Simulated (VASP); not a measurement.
Set up this calculation in VASP 6.6.1, as the native input.

* Task: single point
* Functional: PBE
* Potentials or basis: VASP PAW PBE potentials, release 64 (Ti_sv, Al, N)
* Cutoff: 600 eV
* k mesh: 8 × 8 × 2
* Occupations: gaussian, width 0.2 eV
* Spin: no spin polarisation
* Dipole correction: no
* Further INCAR settings: ALGO = Normal; EDIFF = 1e-06; NBANDS = 58

The structure of Ti5AlN6 lies in POSCAR:

```
Ti5AlN6
1.0
    2.9779310105     -0.0007299268     -0.0007466998
   -0.0007288353      2.9780231547     -0.0001030033
   -0.0026341105     -0.0004690428     12.7598620542
Ti Al N
5 1 6
Direct
    0.5000335996      0.5000023728      0.1701841084
    0.0000227897      0.0000057465      0.3311272152
    0.5000022361      0.5000069187      0.5000006992
   -0.0000204790      0.0000013171      0.6688724755
    0.4999561364      0.4999903397      0.8298176584
   -0.0000103134     -0.0000401544     -0.0000000356
    0.0000424291      0.0000021911      0.1595871226
    0.5000284337      0.5000057578      0.3344106971
    0.0000028711      0.0000078478      0.4999995667
    0.4999737575      0.5000002995      0.6655897009
   -0.0000417496     -0.0000010675      0.8404117026
    0.5000102885      0.5000184307     -0.0000009111
```

One way to write it, as run:

INCAR

```
  PREC = Accurate
  ENCUT = 600
  EDIFF = 1E-6
  ISMEAR = 0
  SIGMA = 0.2
  LREAL = False
  LASPH = True
  NELM = 120
  ALGO = Normal
  ISIF = 2
  LWAVE = False
  LCHARG = True
  GGA = PE
  LELF = True
  LVHAR = True
  NBANDS = 58
  GGA_COMPAT = False
```

KPOINTS

```
Automatic mesh
0
Gamma
  8 8 2
```

Potentials or basis: VASP PAW PBE potentials, release 64 (Ti_sv, Al, N).

Command:

```bash
$ cat potpaw_PBE.64/Ti_sv/POTCAR potpaw_PBE.64/Al/POTCAR potpaw_PBE.64/N/POTCAR > POTCAR
$ mpirun -np 1 vasp_std > vasp.out
```

Results of the run:

```
Pressure               : 0.2 GPa
Largest force          : 0.012 eV/Å
Band gap on the k mesh : zero (an odd number of electrons rules out a gap without spin polarisation)
```

Caveat: an odd number of electrons without spin polarisation forces a metal; a magnetic or distorted state may lie lower.

It took 7.7 min on 1 thread of Intel(R) Xeon(R) 6975P-C (Granite Rapids), on a shared host, peak memory 0.53 GiB.
